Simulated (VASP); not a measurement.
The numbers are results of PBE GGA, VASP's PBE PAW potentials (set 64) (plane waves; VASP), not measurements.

VASP input:

POSCAR:
```
CdTe
1.0
  0.0000000000   3.1166481452   3.1166481452
  3.1166481452   0.0000000000   3.1166481452
  3.1166481452   3.1166481452   0.0000000000
Cd Te
1 1
Direct
  0.0000000000   0.0000000000   0.0000000000
  0.2500000000   0.2500000000   0.2500000000
```

**INCAR**
```
SYSTEM = CdTe
PREC = Accurate
ENCUT = 500
EDIFF = 1E-6
NELM = 100
ALGO = Normal
LREAL = .FALSE.
LASPH = .TRUE.
ISMEAR = 0
SIGMA = 0.05
GGA = PE
LMAXMIX = 4
LWAVE = .FALSE.
LCHARG = .FALSE.
IBRION = 2
ISIF = 3
NSW = 40
EDIFFG = -0.02
PSTRESS = 100
```

KPOINTS:
```
K-points
0
gamma
  7 7 7
0 0 0
```

POTCAR, in this order: Cd Te (PBE.64 set). Program: vasp_std.

Output

### OSZICAR
```
       N       E                     dE             d eps       ncg     rms          rms(c)
DAV:   1     0.103750438154E+03    0.10375E+03   -0.85768E+03   528   0.119E+03
DAV:   2    -0.834382906356E+00   -0.10458E+03   -0.10096E+03   595   0.282E+02
DAV:   3    -0.469091239216E+01   -0.38565E+01   -0.38498E+01   610   0.566E+01
DAV:   4    -0.472502515077E+01   -0.34113E-01   -0.34110E-01   688   0.486E+00
DAV:   5    -0.472522529011E+01   -0.20014E-03   -0.20014E-03   638   0.283E-01    0.752E+00
DAV:   6    -0.451132661846E+01    0.21390E+00   -0.46158E-01   570   0.100E+01    0.579E+00
DAV:   7    -0.449431630645E+01    0.17010E-01   -0.14301E-01   590   0.295E+00    0.195E+00
DAV:   8    -0.449469818397E+01   -0.38188E-03   -0.14063E-02   535   0.172E+00    0.603E-01
DAV:   9    -0.449495126348E+01   -0.25308E-03   -0.10630E-03   593   0.403E-01    0.167E-01
DAV:  10    -0.449501466111E+01   -0.63398E-04   -0.13940E-04   585   0.116E-01    0.583E-02
DAV:  11    -0.449504689563E+01   -0.32235E-04   -0.58401E-05   573   0.709E-02    0.212E-02
DAV:  12    -0.449504658762E+01    0.30801E-06   -0.32198E-06   640   0.235E-02
   1 F= -.71599571E+00 E0= -.71599571E+00  d E =-.715996E+00
```

### OUTCAR
```
------------------------ aborting loop because EDIFF is reached ----------------------------------------
  FORCE on cell =-STRESS in cart. coord.  units (eV):
  Direction    XX          YY          ZZ          XY          YZ          ZX
  --------------------------------------------------------------------------------------
  Total        3.7495060      3.7495060      3.7495060     -0.0000000     -0.0000000      0.0000000
  in kB       99.2181928     99.2181928     99.2181928     -0.0000000     -0.0000000      0.0000000
  external PRESSURE =      -0.7818072 kB  Pullay stress =     100.0000000 kB
  volume of cell :       60.55
      direct lattice vectors                 reciprocal lattice vectors
     0.000000000  3.116648145  3.116648145    -0.160428761  0.160428761  0.160428761
     3.116648145  0.000000000  3.116648145     0.160428761 -0.160428761  0.160428761
     3.116648145  3.116648145  0.000000000     0.160428761  0.160428761 -0.160428761
  FREE ENERGIE OF THE ION-ELECTRON SYSTEM (eV)
  ---------------------------------------------------
  free  energy   TOTEN  =        -4.4950465876 eV

  energy  without entropy=       -4.4950465876  energy(sigma->0) =       -4.49504659
  enthalpy is  TOTEN    =        -0.7159957088 eV   P V=        3.7790508789

 reached required accuracy - stopping structural energy minimisation
```
(Selected blocks of OUTCAR.)

The compound is CdTe in the zinc blende structure. It was relaxed first under an external pressure of 10 GPa. Real CdTe turns into denser phases well below this pressure, so the zinc blende cell is a hypothetical one here, held by its symmetry.
